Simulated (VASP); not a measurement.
Data:

```
TaC
1.0
    0.00000     2.22171     2.22171
    2.28836     0.00000     2.22171
    2.28836     2.22171     0.00000
Ta C
1 1
Direct
  0.00000   0.00000   0.00000
  0.50000   0.50000   0.50000
```

Computed with PBEsol GGA, VASP's PBE PAW potentials (set 64) (plane waves; VASP). Numerical set-up: 600 eV cut-off, 14×14×14 Γ-centred mesh, first-order Methfessel-Paxton smearing of 0.10 eV, potentials Ta_pv C.

Question: Give the stress tensor in GPa (positive for a compressed cell).

Answer: 
```
-19.00    0.00    0.00
  0.00   -4.07    0.00
  0.00    0.00   -4.07
```
The pressure is its mean diagonal, -9.05 GPa.

The compound is TaC in the rock salt structure. This cell was strained or had an atom moved on purpose. The electron count is odd and the run is not spin-polarised, which forces a metal.
